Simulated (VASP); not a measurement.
Input for VASP

### KPOINTS
```
kpoints
0
G
 5 5 5
0 0 0
```

File POSCAR:
```
TiS2
1
    0.0000000000     4.9016972697     4.9016972697
    4.9016972697    -0.0000000000     4.9016972697
    4.9016972697     4.9016972697    -0.0000000000
Ti S
4 8
Direct
  0.1250000000   0.1250000000   0.6250000000
  0.1250000000   0.6250000000   0.1250000000
  0.1250000000   0.1250000000   0.1250000000
  0.6250000000   0.1250000000   0.1250000000
  0.3725768284   0.3725768284   0.3725768284
  0.3677304850   0.8774231716   0.8774231716
  0.3725768284   0.3725768284   0.8822695150
  0.8774231716   0.3677304850   0.8774231716
  0.8822695150   0.3725768284   0.3725768284
  0.8774231716   0.8774231716   0.8774231716
  0.3725768284   0.8822695150   0.3725768284
  0.8774231716   0.8774231716   0.3677304850
```

### INCAR
```
LREAL = .False.
IBRION = 2   # conjugate gradients
PREC = Accurate
METAGGA = R2SCAN
SYSTEM = TiS2
LCHARG = .False.
ENCUT = 400
EDIFF = 1E-6
NELM = 100   # most electronic steps
NSW = 60
LMAXMIX = 4   # l cut-off of mixed one-centre charges
ISMEAR = 1   # Methfessel-Paxton
LMIXTAU = .True.
EDIFFG = -0.02
ALGO = Normal
LASPH = .True.   # aspherical one-centre terms
SIGMA = 0.1
LWAVE = .False.
ISIF = 3   # ions, shape and volume
```

POTCAR, in this order: Ti_sv S (PBE.64 set). Program: vasp_std.

Problem. Write an equivalent input for the unnamed code.

Solution. One equivalent input (not run):
Unnamed-code input:
```yaml
crystal:
  lattice:
    - [0.0000000, 4.9016973, 4.9016973]
    - [4.9016973, 0.0000000, 4.9016973]
    - [4.9016973, 4.9016973, 0.0000000]
  atoms:
    - { symbol: Ti, position: [0.1250000, 0.1250000, 0.6250000] }
    - { symbol: Ti, position: [0.1250000, 0.6250000, 0.1250000] }
    - { symbol: Ti, position: [0.1250000, 0.1250000, 0.1250000] }
    - { symbol: Ti, position: [0.6250000, 0.1250000, 0.1250000] }
    - { symbol: S, position: [0.3725768, 0.3725768, 0.3725768] }
    - { symbol: S, position: [0.3677305, 0.8774232, 0.8774232] }
    - { symbol: S, position: [0.3725768, 0.3725768, 0.8822695] }
    - { symbol: S, position: [0.8774232, 0.3677305, 0.8774232] }
    - { symbol: S, position: [0.8822695, 0.3725768, 0.3725768] }
    - { symbol: S, position: [0.8774232, 0.8774232, 0.8774232] }
    - { symbol: S, position: [0.3725768, 0.8822695, 0.3725768] }
    - { symbol: S, position: [0.8774232, 0.8774232, 0.3677305] }
kpoints:
  mp_grid: { grid: [5, 5, 5] }
hamiltonian:
  xc: r2scan
  pseudopotentials: { kind: paw }
scf:
  occupations: { method: methfessel_paxton, width: 0.1 }
  max_iter: 100
relax:
  max_steps: 60
  f_tol: 0.02
  cell: {}
output: { forces: true, stress: true, eigenvalues: true }
```
Limits of the translation: each code has its own PAW files, so the cut-off isn't converted (ENCUT is set for VASP's; basis.ecutwfc is left out, and the unnamed code then takes the one that its files recommend); the unnamed code stops its SCF on the density residual and VASP on the energy change (EDIFF).

The structure comes from a computed database's TiS2 entry (Fd-3m); how it stands against other phases isn't given here. It was relaxed first. The start is the result of an earlier pass.
